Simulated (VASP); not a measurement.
Crystal: HfTaN3.

```xyz
10
Lattice="1.6400 -5.1400 0.0000 1.6400 5.1400 0.0000 0.0000 0.0000 7.6000" Properties=species:S:1:pos:R:3 pbc="T T T"
Hf    1.6400    2.5700    5.7000
Hf    1.6400   -2.5700    1.9000
Ta    0.0000    0.0000    3.8000
Ta    0.0000    0.0000    0.0000
N     1.6400   -4.3690    5.7000
N     1.6400    4.3690    1.9000
N     1.6400   -1.3878    4.2560
N     1.6400   -1.3878    7.1440
N     1.6400    1.3878    0.4560
N     1.6400    1.3878    3.3440
```

The cell was built by a generator and needn't be a form met in nature.

```yaml
Program: VASP 6.6.1
Task: relaxation of cell and atoms
Functional: PBE
Potentials_or_basis: VASP PAW PBE potentials, release 64 (Hf_pv, Ta_pv, N)
Cutoff: 520 eV
k_mesh: 5 × 5 × 2
Occupations: gaussian, width 0.15 eV
Spin: no spin polarisation
```

At the start: pressure -28.1 GPa; volume 12.81 Å³/atom.

**Question.** How do energy, volume and symmetry change on relaxing?

**Answer.** Over 14 steps the energy falls by 283.2 meV/atom and the volume is 11.14 Å³/atom (-13.1 %); space group Cmcm (No. 63, to 0.05 Å).

The path:
```tsv
step	energy change (eV)	largest force (eV/Å)	pressure (GPa)	volume (Å³)
1	0.0000	2.1202	-28.06	128.13
2	3.0271	4.1833	96.71	90.63
3	-2.1790	2.3963	2.01	111.24
4	-2.1898	2.3759	4.21	110.38
5	-2.6833	0.8498	3.45	109.89
6	-2.7418	0.4908	2.94	110.01
7	-2.7705	0.3889	-4.54	112.74
8	-2.7857	0.3823	-1.82	111.73
9	-2.8157	0.1862	0.10	111.08
10	-2.8184	0.1583	0.77	110.83
11	-2.8311	0.1101	0.06	111.27
12	-2.8313	0.1122	0.00	111.32
13	-2.8313	0.1037	-0.02	111.34
14	-2.8324	0.0137	-0.08	111.37
```

Final structure:
```cif
data_structure
_symmetry_space_group_name_H-M 'P 1'
_symmetry_Int_Tables_number 1
_cell_length_a 5.1609
_cell_length_b 5.1609
_cell_length_c 7.4277
_cell_angle_alpha 90.000
_cell_angle_beta 90.000
_cell_angle_gamma 145.742
_cell_volume 111.37
loop_
_atom_site_label
_atom_site_type_symbol
_atom_site_fract_x
_atom_site_fract_y
_atom_site_fract_z
_atom_site_occupancy
Hf1 Hf 0.25667 0.74333 0.75000 1
Hf2 Hf 0.74333 0.25667 0.25000 1
Ta1 Ta 0.00000 0.00000 0.50000 1
Ta2 Ta 0.00000 0.00000 0.00000 1
N1 N 0.90781 0.09219 0.75000 1
N2 N 0.09219 0.90781 0.25000 1
N3 N 0.63748 0.36252 0.57260 1
N4 N 0.63748 0.36252 0.92740 1
N5 N 0.36252 0.63748 0.07260 1
N6 N 0.36252 0.63748 0.42740 1
```

Caveat: the k mesh is coarse (spacing up to 0.41 Å⁻¹), so the values aren't converged.

Time and hardware: the PBE cell relaxation behind this (10 atoms in its input) took 3.6 min of wall time on 2 MPI ranks of Intel Xeon 6975P-C (Granite Rapids). The command was `mpirun -np 2 vasp_std > vasp.out`. The host was shared with other jobs, which can slow a run.
